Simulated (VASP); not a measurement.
Data:

```
La2O3
1.0
    1.96988    -3.41193     0.00000
    1.96988     3.41193     0.00000
    0.00000     0.00000     6.07134
La O
2 3
Direct
  0.33333   0.66667   0.24506
  0.66667   0.33333   0.75494
  0.00000   0.00000   0.00000
  0.33333   0.66667   0.64665
  0.66667   0.33333   0.35335
```

Method: revTPSS meta-GGA, VASP's PBE PAW potentials (set 64) (plane waves; VASP 6.6.1). Run with 520 eV cut-off, 7×7×4 Γ-centred mesh, tetrahedra with Blöchl corrections, potentials La O.

The cores are frozen, which limits the accuracy of field gradients.

Q: Give the principal components of the electric field gradient (V/Å²) and the asymmetry η at each nucleus.

A: 
| atom | Vxx | Vyy | Vzz | η |
|---|---|---|---|---|
| La1 | -59.7 | -59.7 | 119.4 | 0.00 |
| La2 | -59.7 | -59.7 | 119.4 | 0.00 |
| O3 | 4.7 | 4.7 | -9.3 | 0.00 |
| O4 | -5.5 | -5.5 | 11.1 | 0.00 |
| O5 | -5.5 | -5.5 | 11.1 | 0.00 |

The compound is La2O3 in the a-type structure. It was relaxed first.
